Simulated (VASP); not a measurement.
Given:

```
CELL_PARAMETERS angstrom
      4.57000     0.00000     0.00000
      0.00000     4.57000     0.00000
      0.00000     0.00000     4.57000
ATOMIC_POSITIONS crystal
  Cs 0.02626 0.01094 0.00000
  I  0.50000 0.50000 0.50000
```

These are PBE GGA, VASP's PBE PAW potentials (set 64) (plane waves; VASP) values and carry that method's errors. Run with 400 eV cut-off, 5×5×5 Γ-centred mesh, Gaussian smearing of 0.050 eV, potentials Cs_sv I.

The ions are relaxed. Predict the relaxed structure.

```
CELL_PARAMETERS angstrom
      4.57000     0.00000     0.00000
      0.00000     4.57000     0.00000
      0.00000     0.00000     4.57000
ATOMIC_POSITIONS crystal
  Cs 0.01332 0.00540 0.00000
  I  0.51294 0.50554 0.50000
```
Space group Pm-3m (221), at a tolerance of 0.03 Å.

How much energy does the relaxation gain?

The energy (σ→0) changes by -3.3 meV/atom, in 5 ionic steps.

The compound is CsI in the CsCl type structure. In the starting cell atoms are displaced from their ideal sites. This run relaxes the ions in a fixed cell. Symmetry was kept, so distortions that lower it aren't found.
